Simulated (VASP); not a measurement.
Computed with PBEsol GGA, VASP's PBE PAW potentials (set 64) (plane waves; VASP).

Input for VASP

**KPOINTS**
```
Automatic mesh
0
Gamma
13 13 13
0 0 0
```

### POSCAR
```
NbN
1.0
  0.0000000000   2.1950000000   2.1950000000
  2.1950000000   0.0000000000   2.1950000000
  2.1950000000   2.1950000000   0.0000000000
Nb N
1 1
Direct
  0.0000000000   0.0000000000   0.0000000000
  0.5000000000   0.5000000000   0.5000000000
```

INCAR:
```
ALGO  =  Normal
EDIFF  =  1E-6
EDIFFG  =  -0.01
ENCUT  =  530
GGA  =  PS
IBRION  =  2
ISIF  =  3
ISMEAR  =  1
LASPH  =  T
LCHARG  =  F
LMAXMIX  =  4
LREAL  =  F
LWAVE  =  F
NELM  =  100
NSW  =  60
PREC  =  Accurate
SIGMA  =  0.1
SYSTEM  =  NbN
```

POTCAR, in this order: Nb_sv N (PBE.64 set). Program: vasp_std.

Question: What does the run give for the energy per atom (σ→0), volume per atom, band gap (on the k-mesh)?

Answer: 
| Item | Value |
|---|---|
| energy per atom (σ→0) | -10.954 eV/atom |
| band gap (on the k-mesh) | none (metal, semimetal or under 0.01 eV) |
| volume per atom | 10.49 Å³/atom |

**OSZICAR**
```
...
DAV:   2    -0.219149921153E+02    0.36974E-01   -0.11611E-01  2768   0.498E+00    0.655E-01
DAV:   3    -0.219065293698E+02    0.84627E-02   -0.45111E-02  3832   0.226E+00    0.269E-01
DAV:   4    -0.219072102241E+02   -0.68085E-03   -0.12306E-03  2974   0.357E-01    0.157E-01
DAV:   5    -0.219078696578E+02   -0.65943E-03   -0.14720E-03  3844   0.211E-01    0.527E-02
DAV:   6    -0.219079367222E+02   -0.67064E-04   -0.90151E-05  2827   0.138E-01    0.325E-02
DAV:   7    -0.219079416095E+02   -0.48873E-05   -0.53953E-05  3845   0.451E-02    0.383E-03
DAV:   8    -0.219079408649E+02    0.74468E-06   -0.81905E-07  1648   0.124E-02
   3 F= -.21907941E+02 E0= -.21908164E+02  d E =-.161304E-02
```

The compound is NbN in the rock salt structure, the cubic δ form, which competes with hexagonal ones. This run relaxes it. Symmetry was kept, so distortions that lower it aren't found. VASP warned that the highest band is occupied, so more bands are needed.
